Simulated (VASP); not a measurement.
Level of theory: HSE06 screened hybrid, VASP's PBE PAW potentials (set 64) (plane waves; VASP).

Input for VASP

File POSCAR:
```
C63
1
    7.1465551589     0.0000000000     0.0000000000
    0.0000000000     7.1465551589     0.0000000000
    0.0000000000     0.0000000000     7.1465551589
C
63
Direct
  0.5000187071   0.9994905992   0.9994336187
  0.6270891332   0.1232094391   0.1232163042
  0.7499544310   0.2495101604   0.9989931715
  0.8762536681   0.3723626254   0.1231998314
  0.7499217195   0.9989841885   0.2495238503
  0.8762579333   0.1231989928   0.3723703496
  0.0000004798   0.9994761003   0.9994408400
  0.1250229312   0.1245694717   0.1245009963
  0.2500779453   0.2494886224   0.9999307221
  0.3757717830   0.3752717657   0.1246198613
  0.5000197610   0.4994258901   0.9994290123
  0.6241508421   0.6236383787   0.1246352451
  0.7499385220   0.7493517307   0.9999616380
  0.8749083712   0.8744119691   0.1245225803
  0.2500269494   0.9999982446   0.2494241025
  0.3757625512   0.1246304635   0.3751979041
  0.4991065813   0.2517150288   0.2517056328
  0.6374645758   0.3619142940   0.3620271267
  0.7477066201   0.5003050132   0.2517564409
  0.8747998795   0.6236559888   0.3752392502
  0.5000184345   0.9994475509   0.4994143838
  0.6242162212   0.1245854816   0.6236614241
  0.7477720924   0.2516780701   0.5003744749
  0.8748584242   0.3752314819   0.6236920187
  0.7499992920   0.9999436619   0.7493805441
  0.8749563496   0.1245231239   0.8743948259
  0.9999910156   0.4994203798   0.9994148093
  0.1236499992   0.6266057379   0.1230521819
  0.2500537744   0.7493952663   0.9988365503
  0.3728436300   0.8758089739   0.1230537951
  0.0004829718   0.2495454087   0.2495380487
  0.1251575795   0.3752748908   0.3752212132
  0.2521681040   0.4986718542   0.2515689701
  0.3622598187   0.6371896241   0.3616539463
  0.5008112198   0.7472502563   0.2516341518
  0.6241984325   0.8742740936   0.3752555664
  0.9999925500   0.9994840828   0.4994075968
  0.1237464187   0.1231349176   0.6265168447
  0.2522702584   0.2516704507   0.4985606674
  0.3625210334   0.3618041095   0.6369252348
  0.6376888567   0.6370011009   0.6370452575
  0.7477777760   0.7471939904   0.4986009702
  0.8763266997   0.8757246884   0.6265207018
  0.2500959522   0.9989313832   0.7493309073
  0.3729122855   0.1231553232   0.8757138093
  0.5009238766   0.2516376683   0.7472069734
  0.6242513025   0.3752409105   0.8742892402
  0.7478423587   0.4985877124   0.7472355304
  0.8763288259   0.6265752274   0.8757370806
  0.9994666721   0.7494413657   0.2494638010
  0.1236671766   0.8757811561   0.3722724928
  0.0000185944   0.4994334674   0.4994191672
  0.1252217904   0.6236042234   0.6235737055
  0.2522464504   0.7472116391   0.5001667100
  0.3758540789   0.8742282604   0.6235755257
  0.9995509893   0.2495082987   0.7493965149
  0.1237678557   0.3723278965   0.8756914416
  0.2523315909   0.5002287388   0.7471012391
  0.3758574505   0.6236126936   0.8741899942
  0.4992086364   0.7471737198   0.7471533292
  0.6271339689   0.8757287699   0.8757474282
  0.0005378382   0.7493798179   0.7493374964
  0.1250819685   0.8743965647   0.8743449568
```

**KPOINTS**
```
Automatic
0
Gamma
  1 1 1
0 0 0
```

**INCAR**
```
SYSTEM=C63
PREC=Normal; ENCUT=400; LREAL=Auto
LASPH=.TRUE.; ISYM=0; NELECT=250.0
EDIFF=1E-5; NELM=50; NELMIN=4
ALGO=Normal
ISMEAR=0; SIGMA=0.05
GGA=PE; LHFCALC=.TRUE.; AEXX=0.25
HFSCREEN=0.2; PRECFOCK=Fast
ISIF=0
LWAVE=.FALSE.; LCHARG=.FALSE.
```

POTCAR, in this order: C (PBE.64 set). Program: vasp_gam. Read from the step before: WAVECAR.

The resulting files:

OUTCAR:
```
 ion  position               nearest neighbor table
   1  0.500  0.999  0.999-  30 1.55  45 1.55  61 1.55   2 1.55
   2  0.627  0.123  0.123-   5 1.54   3 1.54   1 1.55  17 1.59
   3  0.750  0.250  0.999-   4 1.54   2 1.54  26 1.55  47 1.55
   4  0.876  0.372  0.123-   3 1.54  31 1.54  27 1.55  19 1.59
   5  0.750  0.999  0.250-   2 1.54   6 1.54  14 1.55  36 1.55
   6  0.876  0.123  0.372-   5 1.54  31 1.54  37 1.55  23 1.59
   7  0.000  0.999  0.999-  26 1.55   8 1.55  14 1.55  63 1.55
   8  0.125  0.125  0.125-  15 1.55   9 1.55  31 1.55   7 1.55
   9  0.250  0.249  1.000-  45 1.54  57 1.54   8 1.55  10 1.55
  10  0.376  0.375  0.125-  11 1.54  33 1.54  17 1.54   9 1.55
  11  0.500  0.499  0.999-  12 1.54  47 1.54  59 1.54  10 1.54
  12  0.624  0.624  0.125-  11 1.54  35 1.54  19 1.54  13 1.55
  13  0.750  0.749  1.000-  49 1.54  61 1.54  14 1.55  12 1.55
  14  0.875  0.874  0.125-  50 1.55   5 1.55  13 1.55   7 1.55
  15  0.250  1.000  0.249-  30 1.54  51 1.54   8 1.55  16 1.55
  16  0.376  0.125  0.375-  21 1.54  39 1.54  17 1.54  15 1.55
  17  0.499  0.252  0.252-  18 1.49  16 1.54  10 1.54   2 1.59
  18  0.637  0.362  0.362-  17 1.49  23 1.49  19 1.49
  19  0.748  0.500  0.252-  18 1.49  20 1.54  12 1.54   4 1.59
  20  0.875  0.624  0.375-  52 1.54  42 1.54  19 1.54  50 1.55
  21  0.500  0.999  0.499-  36 1.54  55 1.54  22 1.54  16 1.54
  22  0.624  0.125  0.624-  21 1.54  46 1.54  23 1.54  25 1.55
  23  0.748  0.252  0.500-  18 1.49  22 1.54  24 1.54   6 1.59
  24  0.875  0.375  0.624-  52 1.54  48 1.54  23 1.54  56 1.55
...
```

OSZICAR:
```
       N       E                     dE             d eps       ncg     rms          rms(c)
DAV:   1    -0.675961581395E+03   -0.67596E+03   -0.84802E+00   330   0.796E+00    0.408E+00
DAV:   2    -0.675974922903E+03   -0.13342E-01   -0.17039E-01   375   0.119E+00    0.246E+00
DAV:   3    -0.675956590335E+03    0.18333E-01   -0.60461E-02   366   0.681E-01    0.134E+00
DAV:   4    -0.675952610406E+03    0.39799E-02   -0.92408E-03   360   0.246E-01    0.751E-01
DAV:   5    -0.675950556832E+03    0.20536E-02   -0.19775E-03   384   0.142E-01    0.410E-01
DAV:   6    -0.675950147138E+03    0.40969E-03   -0.10314E-03   366   0.846E-02    0.205E-01
DAV:   7    -0.675950004942E+03    0.14220E-03   -0.92488E-05   351   0.298E-02    0.114E-01
DAV:   8    -0.675949962805E+03    0.42137E-04   -0.42033E-05   315   0.200E-02    0.619E-02
DAV:   9    -0.675949952903E+03    0.99015E-05   -0.13578E-05   225   0.105E-02
   1 F= -.67594995E+03 E0= -.67594995E+03  d E =-.336943E-11
```

**OUTCAR**
```
------------------------ aborting loop because EDIFF is reached ----------------------------------------
  volume of cell :      365.00
      direct lattice vectors                 reciprocal lattice vectors
     7.146555159  0.000000000  0.000000000     0.139927556  0.000000000  0.000000000
     0.000000000  7.146555159  0.000000000     0.000000000  0.139927556  0.000000000
     0.000000000  0.000000000  7.146555159     0.000000000  0.000000000  0.139927556
 POSITION                                       TOTAL-FORCE (eV/Angst)
 -----------------------------------------------------------------------------------
      3.57341      7.14291      7.14251        -0.002060     -0.009701     -0.004591
      4.48153      0.88052      0.88057         0.024727      0.026100      0.020198
      5.35959      1.78314      7.13936         0.021749     -0.023109     -0.035667
      6.26220      2.66111      0.88045        -0.028036     -0.023907      0.027839
      5.35936      7.13930      1.78324         0.024347     -0.035807     -0.022323
      6.26223      0.88045      2.66117        -0.028352      0.030285     -0.027232
      0.00000      7.14281      7.14256        -0.002130     -0.007193     -0.004232
      0.89348      0.89024      0.88975         0.008081      0.001254      0.004597
      1.78720      1.78298      7.14606        -0.028695     -0.020312      0.028105
      2.68547      2.68190      0.89060         0.016431      0.014905     -0.013164
      3.57342      3.56917      7.14247        -0.005048      0.000221     -0.002339
      4.46053      4.45687      0.89071        -0.008791     -0.014923     -0.009248
      5.35948      5.35528      7.14628         0.025761      0.031027      0.029335
      6.25258      6.24903      0.88991        -0.003307      0.002915      0.001136
      1.78683      7.14654      1.78252        -0.025853      0.023375     -0.020379
      2.68541      0.89068      2.68137         0.020074     -0.009631      0.019475
      3.56689      1.79890      1.79883        -0.069979     -0.050695     -0.048004
      4.55568      2.58644      2.58725         0.125688     -0.115267     -0.128621
      5.34353      3.57546      1.79919         0.050072      0.072247     -0.057301
      6.25181      4.45699      2.68167         0.016135     -0.008711      0.016468
      3.57341      7.14261      3.56909        -0.003998     -0.004295     -0.001195
      4.46100      0.89036      4.45703        -0.009217     -0.004782     -0.014649
      5.34399      1.79863      3.57595         0.045250     -0.049703      0.062515
      6.25222      2.68161      4.45725         0.011978      0.019240     -0.016486
      5.35991      7.14615      5.35549         0.015908      0.023610      0.023289
      6.25292      0.88991      6.24891        -0.001953      0.007159      0.000970
      7.14649      3.56914      7.14237         0.003618      0.006956     -0.001823
      0.88367      4.47807      0.87940         0.036457      0.022644      0.036311
      1.78702      5.35559      7.13824        -0.022165      0.024626     -0.024350
      2.66455      6.25902      0.87941        -0.019027     -0.036081      0.038410
      0.00345      1.78339      1.78334         0.027090     -0.027277     -0.032393
      0.89445      2.68192      2.68154        -0.001453      0.015700      0.015294
      1.80213      3.56379      1.79785        -0.047962     -0.080376     -0.042051
      2.58891      4.55371      2.58458        -0.102079      0.098618     -0.113202
      3.57908      5.34027      1.79832         0.073264      0.052446     -0.052438
      4.46087      6.24805      2.68178        -0.014468      0.013382      0.009457
      7.14650      7.14287      3.56904         0.003602     -0.010939      0.001531
      0.88436      0.87999      4.47744         0.026864      0.037680      0.030235
      1.80286      1.79858      3.56299        -0.056431     -0.051157     -0.077828
      2.59078      2.58565      4.55182        -0.115915     -0.112973      0.126749
      4.55728      4.55236      4.55268         0.110244      0.116236      0.113408
      5.34404      5.33986      3.56328         0.052929      0.052530     -0.075906
      6.26272      6.25841      4.47746        -0.031659     -0.026359      0.030627
      1.78732      7.13892      5.35513        -0.024363     -0.032685      0.026865
      2.66504      0.88014      6.25834        -0.021893      0.032743     -0.031485
      3.57988      1.79834      5.33996         0.060715     -0.044332      0.048440
      4.46125      2.68168      6.24816        -0.015472      0.013930      0.010633
      5.34450      3.56318      5.34016         0.044218     -0.069476      0.049473
      6.26273      4.47785      6.25850        -0.033162      0.019264     -0.034127
      7.14274      5.35592      1.78281        -0.031498      0.013538     -0.024161
      0.88379      6.25882      2.66047         0.036356     -0.029383     -0.026492
      0.00013      3.56923      3.56913        -0.006272     -0.000534      0.001135
      0.89490      4.45662      4.45640        -0.008674     -0.009006     -0.014285
      1.80269      5.33999      3.57447        -0.056424      0.056683      0.093240
      2.68606      6.24772      4.45642         0.009424      0.016046     -0.014549
      7.14335      1.78312      5.35560        -0.032354     -0.031426      0.019007
      0.88451      2.66086      6.25818         0.027391     -0.024468     -0.027447
      1.80330      3.57491      5.33920        -0.056112      0.084462      0.058526
      2.68609      4.45668      6.24745         0.009135     -0.013722      0.013996
      3.56762      5.33972      5.33957        -0.073185      0.051386      0.054359
      4.48185      6.25844      6.25858         0.027933     -0.027856     -0.035635
      0.00384      5.35548      5.35518         0.031430      0.023135      0.028055
      0.89391      6.24892      6.24855         0.001112      0.001743     -0.006073
 -----------------------------------------------------------------------------------
    total drift:                                0.000917     -0.009409     -0.011517
  FREE ENERGIE OF THE ION-ELECTRON SYSTEM (eV)
  ---------------------------------------------------
  free  energy   TOTEN  =      -675.9499529030 eV

  energy  without entropy=     -675.9499529030  energy(sigma->0) =     -675.94995290

  exchange ACFDT corr.  =         0.00000000  see jH, gK, PRB 81, 115126
```
(Selected blocks of OUTCAR.)

The cell is charged, with a uniform compensating background. The supercell is sampled at Γ alone, which is coarse: total energies, pressure and levels can be off, energies of defects by several tenths of an eV.

The cell is a supercell with a defect, built from C (diamond): vac_C, charge +2. The cell's shape comes from a PBE relaxation. The run is not spin-polarised, so no state with unpaired spins was tried.
